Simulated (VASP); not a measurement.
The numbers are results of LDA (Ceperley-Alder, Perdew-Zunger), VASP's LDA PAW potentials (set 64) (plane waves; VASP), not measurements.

A VASP calculation is set up with these files.

### POSCAR
```
ZnCl2
1
    3.5864713330     0.0000000000     0.0000000000
    0.0000000000     3.5864713330     0.0000000000
    0.0000000000    -0.0000000000    10.1593247306
Zn Cl
2 4
Direct
  0.0000000000   1.0000000000   0.0000000000
  0.5000000000   0.5000000000   0.5000000000
  0.5000000000   1.0000000000   0.1325475104
  0.5000000000   1.0000000000   0.6325475104
  0.0000000000   0.5000000000   0.3674524896
  0.0000000000   0.5000000000   0.8674524896
```

### KPOINTS
```
Automatic mesh
0
Gamma
8 8 3
0 0 0
```

**INCAR**
```
SYSTEM = ZnCl2
PREC = Accurate
ENCUT = 400
EDIFF = 1E-7
NELM = 100
ALGO = Normal
LREAL = .FALSE.
LASPH = .TRUE.
ISMEAR = 0
SIGMA = 0.01
LMAXMIX = 4
LWAVE = .FALSE.
LCHARG = .FALSE.
LOPTICS = .TRUE.
NBANDS = 93
NEDOS = 1001
CSHIFT = 0.1
```

POTCAR, in this order: Zn Cl (LDA.64 set). Program: vasp_std.

Problem. What will the output report for the number of irreducible k-points (NKPTS), largest plane-wave count, number of space-group operations, FFT grid (NGX, NGY, NGZ)?

Solution. 
```yaml
number of irreducible k-points (NKPTS): 30
largest_plane_wave_count: 2416
number_of_space_group_operations: 16
FFT grid (NGX, NGY, NGZ): 24 × 24 × 70
```

The structure comes from a computed database's ZnCl2 entry (P4_2/nmc); how it stands against other phases isn't given here. It was relaxed first, which changed the volume by -12 %.
